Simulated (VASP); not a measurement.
Input of a VASP 6.6.1 run:

INCAR

```
PREC = Accurate
ENCUT = 600
EDIFF = 1E-7
ISMEAR = 0
SIGMA = 0.02
LREAL = F
LASPH = T
NELM = 100
ALGO = Normal
ISIF = 3
LWAVE = F
LCHARG = F
GGA = PS
IBRION = 2
NSW = 40
EDIFFG = -0.02
KPAR = 4
```

Contents of KPOINTS:

```
regular mesh
0
Gamma
  8 8 8
```

POSCAR

```
Ga2PN
1.0
    0.0000000000     -2.4896565500     -2.4896565500
   -2.4896565500      0.0000000000     -2.4896565500
    2.4896565500      2.4896565500     -4.9793131000
Ga N P
2 1 1
Direct
    0.5000000000      0.5000000000      0.5000000000
    0.0000000000      0.0000000000      0.0000000000
    0.8750000000      0.8750000000      0.3750000000
    0.3750000000      0.3750000000      0.8750000000
```

Potentials or basis: VASP PAW PBE potentials, release 64 (Ga_d, N, P).

Launch:

```bash
$ cat potpaw_PBE.64/Ga_d/POTCAR potpaw_PBE.64/N/POTCAR potpaw_PBE.64/P/POTCAR > POTCAR
$ mpirun -np 4 vasp_std > vasp.out
```

**Question.** Predict the relaxed volume.

**Answer.** 15.53 Å³/atom.

**Question.** Estimate the relaxed cell.

**Answer.** a = 3.508 Å, b = 3.508 Å, c = 6.170 Å, α = 73.48°, β = 73.48°, γ = 60.00°.

**Question.** What does it give for the space group after relaxing (to 0.05 Å)?

**Answer.** R3m (No. 160).

**Question.** What does it give for the band gap on the k mesh?

**Answer.** None (metal or under the smearing width).

Forces on the atoms (eV/Å):
```
Ga  -0.007 -0.007  0.007
Ga   0.001  0.001 -0.001
N   -0.002 -0.002  0.002
P    0.008  0.008 -0.008
```

Caveat: the PAW data sets were made with another functional, which shifts forces and pressure a little.

Timing: the PBEsol cell relaxation behind this (4 atoms in its input) needed 6.4 min of wall time on 4 MPI ranks of Intel Xeon Platinum 8488C (Sapphire Rapids). The host was shared with other jobs.
